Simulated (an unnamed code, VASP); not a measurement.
## Cross-check of Tl2Te between VASP and the unnamed code

One calculation is typed for both programs; each brings its own data sets. How far apart do they land? The cell is generated by rule, not measured, and may not be a known phase. Of the first pair: The cell is taken from a series of runs on this material, whose earlier steps may have relaxed, scaled, displaced or heated it; both programs get it as it stands.

Method: plane waves, with VASP 6.6.1 beside it; PBEsol, in the unnamed code.

**1. The starting structure**

Symmetry: Cmmm, No. 65, orthorhombic system. Conventional cell: a = 7.018 Å, b = 13.490 Å, c = 4.497 Å, α = 90.00°, β = 90.00°, γ = 90.00°. Nearest to Te lie 7 Tl at 3.00 to 3.51 Å. Nearest to Tl lie 3 Te at 3.00 to 3.51 Å and 4 Tl at 3.49 Å. Nearest to Tl lie 4 Te at 3.34 Å and 6 Tl at 3.35 to 3.67 Å. Farther neighbours and most contacts between anions are not listed.

Structure file:

```xyz
6
Lattice="3.5092 -6.7448 0.0000 3.5092 6.7448 0.0000 0.0000 0.0000 4.4968" Properties=species:S:1:pos:R:3 pbc="T T T"
Te    3.5092   -4.9352    0.0000
Te    3.5092    4.9352    0.0000
Tl    3.5092   -1.9335    0.0000
Tl    3.5092    1.9335    0.0000
Tl    5.3442    0.0000    2.2484
Tl    1.6742    0.0000    2.2484
```

**2. VASP: relaxation of cell and atoms, PBEsol, pair 1**

The relaxed volume is the usual yardstick between codes: in a stiff, nearly cubic crystal its relative difference is about their pressure difference at one cell divided by the bulk modulus.

Lines of VASP's logs that name or quote its potential files are left out.

Input file INCAR:

```
SYSTEM = Tl2Te
PREC = Accurate
ENCUT = 500
EDIFF = 1E-07
NELM = 120
ISMEAR = 0
SIGMA = 0.01
LREAL = .FALSE.
ALGO = Normal
GGA = PS
NBANDS = 39
LORBIT = 11
LWAVE = .FALSE.
LCHARG = .FALSE.
ISIF = 3
IBRION = 2
NSW = 80
EDIFFG = -0.005
LASPH = .TRUE.
GGA_COMPAT = .FALSE.
NELMIN = 4
KPAR = 2
```

Input file POSCAR:

```
Tl2Te
1.0
    3.5092490000     -6.7447570000      0.0000000000
    3.5092490000      6.7447570000      0.0000000000
    0.0000000000      0.0000000000      4.4967540000
Te Tl
2 4
Direct
    0.8658529136      0.1341470864      0.0000000000
    0.1341470864      0.8658529136      0.0000000000
    0.6433298487      0.3566701513      0.0000000000
    0.3566701513      0.6433298487      0.0000000000
    0.7614518804      0.7614518804      0.5000000000
    0.2385481195      0.2385481196      0.5000000000
```

Input file KPOINTS:

```
Automatic mesh
0
Gamma
6 6 8
0 0 0
```

Potentials, in the order of the species: Te and Tl_d (PBE family, release 64).

The run is started by

```console
$ mpirun -np 2 vasp_std
```

Numbers of over 12 decimals in the logs are rounded to 6 here.

The program printed:

```text
[banner, memory and clock lines left out]
running    2 mpi-ranks, on    1 nodes
 distrk:  each k-point on    1 cores,    2 groups
 distr:  one band on    1 cores,    1 groups

 POSCAR found type information on POSCAR TeTl
 POSCAR found :  2 types and       6 ions
|                                                                             |
|               ----> ADVICE to this user running VASP <----                  |
|                                                                             |
|     You enforced a specific xc type in the INCAR file but a different       |
|     [... a line on the potential file left out ...]
|     I HOPE YOU KNOW WHAT YOU ARE DOING!                                     |
|                                                                             |

 LDA part: xc-table for (Slater+PW92), standard interpolation
 POSCAR, INCAR and KPOINTS ok, starting setup
 FFT: planning ... GRIDC
 FFT: planning ... GRID_SOFT
 FFT: planning ... GRID
 WAVECAR not read
 entering main loop
       N       E                     dE             d eps       ncg     rms          rms(c)
DAV:   1     0.343379821110E+03    0.34338E+03   -0.30337E+04  5070   0.141E+03
DAV:   2    -0.285316567429E+01   -0.34623E+03   -0.33489E+03  5599   0.297E+02
DAV:   3    -0.182385568080E+02   -0.15385E+02   -0.14888E+02  5884   0.490E+01
DAV:   4    -0.185336459536E+02   -0.29509E+00   -0.29486E+00  6189   0.673E+00
DAV:   5    -0.185397437589E+02   -0.60978E-02   -0.60971E-02  6165   0.990E-01    0.692E+00
DAV:   6    -0.180255229486E+02    0.51422E+00   -0.84733E-01  5607   0.512E+00    0.478E+00
DAV:   7    -0.180109561313E+02    0.14567E-01   -0.37606E-01  5658   0.252E+00    0.206E+00
DAV:   8    -0.180062923284E+02    0.46638E-02   -0.26078E-02  5541   0.902E-01    0.614E-01
DAV:   9    -0.180064275154E+02   -0.13519E-03   -0.47893E-03  5693   0.330E-01    0.713E-02
DAV:  10    -0.180066504996E+02   -0.22298E-03   -0.43657E-04  5722   0.982E-02    0.502E-02
DAV:  11    -0.180069022433E+02   -0.25174E-03   -0.36344E-04  5504   0.984E-02    0.284E-02
DAV:  12    -0.180068986761E+02    0.35672E-05   -0.41194E-05  5792   0.470E-02    0.169E-02
DAV:  13    -0.180069032677E+02   -0.45916E-05   -0.14271E-05  5644   0.195E-02    0.447E-03
DAV:  14    -0.180069045476E+02   -0.12799E-05   -0.27343E-06  5567   0.908E-03    0.256E-03
DAV:  15    -0.180069045667E+02   -0.19052E-07   -0.33113E-07  4717   0.413E-03
   1 F= -.18006905E+02 E0= -.18006789E+02  d E =-.180069E+02
[... from here on, the cycles between the ionic steps are left out ...]
   2 F= -.18007205E+02 E0= -.18007090E+02  d E =-.300646E-03
   3 F= -.18007312E+02 E0= -.18007198E+02  d E =-.407474E-03
   4 F= -.18007413E+02 E0= -.18007298E+02  d E =-.101226E-03
   5 F= -.18007450E+02 E0= -.18007334E+02  d E =-.137478E-03
   6 F= -.18007504E+02 E0= -.18007386E+02  d E =-.548106E-04
   7 F= -.18007518E+02 E0= -.18007395E+02  d E =-.686154E-04
   8 F= -.18007519E+02 E0= -.18007397E+02  d E =-.698567E-04
   9 F= -.18007541E+02 E0= -.18007418E+02  d E =-.220502E-04
  10 F= -.18007586E+02 E0= -.18007462E+02  d E =-.669006E-04
  11 F= -.18007593E+02 E0= -.18007466E+02  d E =-.736043E-04
  12 F= -.18007600E+02 E0= -.18007473E+02  d E =-.801526E-04
  13 F= -.18007604E+02 E0= -.18007476E+02  d E =-.415259E-05
 trial-energy change:   -0.000004  1 .order   -0.000005   -0.000028    0.000017
 step:   2.0830(harm=  2.1881)  dis= 0.00097  next Energy=   -18.007607 (dE=-0.785E-05)
 bond charge predicted
       N       E                     dE             d eps       ncg     rms          rms(c)
DAV:   1    -0.180076517818E+02   -0.48181E-04   -0.87620E-03  5133   0.414E-01    0.468E-02
DAV:   2    -0.180076150459E+02    0.36736E-04   -0.20930E-04  5623   0.880E-02    0.143E-02
DAV:   3    -0.180076090965E+02    0.59494E-05   -0.15929E-05  5385   0.243E-02    0.101E-02
DAV:   4    -0.180076079328E+02    0.11637E-05   -0.14810E-06  5503   0.707E-03    0.503E-03
DAV:   5    -0.180076074574E+02    0.47540E-06   -0.13543E-07  3193   0.243E-03    0.488E-04
DAV:   6    -0.180076074323E+02    0.25071E-07   -0.25190E-08  2654   0.850E-04
  14 F= -.18007607E+02 E0= -.18007481E+02  d E =-.790457E-05
 curvature:  -1.87 expect dE=-0.112E-04 dE for cont linesearch -0.200E-09
 trial: gam= 0.78012 g(F)=  0.555E-06 g(S)=  0.543E-05 ort =-0.376E-07 (trialstep = 0.310E+01)
 search vector abs. value=  0.140E-04
 reached required accuracy - stopping structural energy minimisation
```

Hardware: 2 MPI ranks of AMD EPYC 9R45 (Zen 5), shared host.

OUTCAR, selected parts (step 2):

```text
ion  position               nearest neighbor table
   1  0.866  0.134  0.000-   3 3.00   6 3.34   6 3.34   5 3.34   5 3.34   4 3.51   4 3.51   2 3.62

  LATTYP: Found a base centered orthorhombic cell.
 ALAT       =     7.0184980000
 B/A-ratio  =     1.9219944210
 C/A-ratio  =     0.6407003322

 Subroutine GETGRP returns: Found  8 space group operations
 (whereof  8 operations were pure point group operations)

The static configuration has the point symmetry D_2h.

 Found     65 irreducible k-points:

   k-points           NKPTS =     65   k-points in BZ     NKDIM =     65   number of bands    NBANDS=     39

   dimension x,y,z NGX =    56 NGY =   56 NGZ =   36
   dimension x,y,z NGXF=   112 NGYF=  112 NGZF=   72

   ENCUT  =  500.0 eV  36.75 Ry    6.06 a.u.  13.86 13.86  8.20*2*pi/ulx,y,z

   NELECT =      64.0000    total number of electrons

 k-points in reciprocal lattice and weights: Automatic mesh
   0.00000000  0.00000000  0.00000000       0.003
   0.16666667 -0.00000000  0.00000000       0.014
   0.33333333  0.00000000  0.00000000       0.014
   0.50000000 -0.00000000  0.00000000       0.007
   0.16666667  0.16666667  0.00000000       0.007
   0.33333333  0.16666667  0.00000000       0.014
   0.50000000  0.16666667  0.00000000       0.014
  -0.33333333  0.16666667  0.00000000       0.014
  -0.16666667  0.16666667  0.00000000       0.007
[...]
-0.33333333  0.33333333  0.50000000       0.007
   0.50000000  0.50000000  0.50000000       0.003

 average (electrostatic) potential at core
       1 -89.1415       2 -89.1415       3 -84.6855       4 -84.6855       5 -84.6012
       6 -84.6012

 E-fermi :   4.4163

 k-point     1 :       0.0000    0.0000    0.0000
  band No.  band energies     occupation
    ...
     27       1.3777      2.00000
     28       2.7536      2.00000
     29       3.6762      2.00000
     30       4.1887      2.00000
     31       4.2695      2.00000
     32       4.5517      0.00000
     33       4.7862      0.00000
     34       7.0374      0.00000
     35       7.3913      0.00000
     36       8.1555      0.00000
    ...

 k-point     2 :       0.1667   -0.0000    0.0000
  band No.  band energies     occupation
    ...
     28       2.8254      2.00000
     29       3.5636      2.00000
     30       3.6234      2.00000
     31       4.1631      2.00000
     32       4.4149      1.15364
     33       5.6196      0.00000
     34       6.8422      0.00000
     35       6.8903      0.00000
     36       7.5873      0.00000
     37       8.1288      0.00000
    ...

 k-point     3 :       0.3333    0.0000    0.0000
  band No.  band energies     occupation
    ...
     28       2.9473      2.00000
     29       2.9927      2.00000
     30       3.4511      2.00000
     31       4.0974      2.00000
     32       4.3280      2.00000
     33       5.9836      0.00000
     34       6.2340      0.00000
     35       6.3420      0.00000
     36       7.2267      0.00000
     37       7.8755      0.00000
    ...

  Total        0.0176555      0.0190750     -0.0000185      0.0000000      0.0000000      0.0000000
  in kB        0.1334290      0.1441566     -0.0001395      0.0000000      0.0000000      0.0000000
  external PRESSURE =       0.0924820 kB  Pullay stress =       0.0000000 kB

  energy-cutoff  :      500.00
  volume of cell :      212.00
      direct lattice vectors                 reciprocal lattice vectors
     3.501763118 -6.750013702  0.000000000     0.142785215 -0.074073924  0.000000000
     3.501763118  6.750013702  0.000000000     0.142785215  0.074073924  0.000000000
     0.000000000  0.000000000  4.484550612     0.000000000  0.000000000  0.222987783

 POSITION                                       TOTAL-FORCE (eV/Angst)
 -----------------------------------------------------------------------------------
      3.50176     -4.94673      0.00000         0.000000      0.000279     -0.000000
      3.50176      4.94673      0.00000         0.000000     -0.000279      0.000000
      3.50176     -1.94177      0.00000         0.000000     -0.001252     -0.000000
      3.50176      1.94177      0.00000         0.000000      0.001252     -0.000000
      5.31959      0.00000      2.24228         0.002028     -0.000000     -0.000000
      1.68394      0.00000      2.24228        -0.002028     -0.000000     -0.000000
 -----------------------------------------------------------------------------------
    total drift:                                0.000000     -0.000001      0.000000

  FREE ENERGIE OF THE ION-ELECTRON SYSTEM (eV)
  ---------------------------------------------------
  free  energy   TOTEN  =       -18.0076074323 eV

  energy  without entropy=      -18.0073536865  energy(sigma->0) =      -18.00748056

 reached required accuracy - stopping structural energy minimisation

 total charge
# of ion       s       p       d       tot
------------------------------------------
    1        1.392   1.942   0.017   3.351
    2        1.392   1.942   0.017   3.351
    3        1.220   0.299   9.649  11.168
    4        1.220   0.299   9.649  11.168
    5        1.217   0.309   9.650  11.176
    6        1.217   0.309   9.650  11.176
--------------------------------------------------
tot          7.658   5.099  38.634  51.391

[... 3 further parts left out ...]
```

CONTCAR:

```
Tl2Te
   1.00000000000000
     3.5017631176096278   -6.7500137016613531    0.0000000000000000
     3.5017631176096278    6.7500137016613531    0.0000000000000000
     0.0000000000000000    0.0000000000000000    4.4845506117607687
  Te              Tl
     2     4
Direct
     0.8664237540905460    0.1335762459094540    0.0000000000000000
     0.1335762459094540    0.8664237540905460    0.0000000000000000
     0.6438344596225209    0.3561655403774790    0.0000000000000000
     0.3561655403774790    0.6438344596225209    0.0000000000000000
     0.7595583306082625    0.7595583306082625    0.5000000000000000
     0.2404416692917430    0.2404416693917377    0.5000000000000000
```

The run keeps the 8 symmetry operations of its start, so it cannot find a distortion of lower symmetry.

[end of part 1 of 2]

[Lines on the potential files, build, host, timing and source positions are cut from VASP's logs without a mark.]

[Logs are printed without paths, hosts, clocks, repeated set-up lines and the standing remarks that a program may print on its own settings, such as how far it seeks lower states.]

[Hosts, paths, dates, database ids (printed as entryN), source tags and the programs' standing remarks are cut or masked in the printed files.]

[VASP runs that did not converge can be left out without a line of their own.]
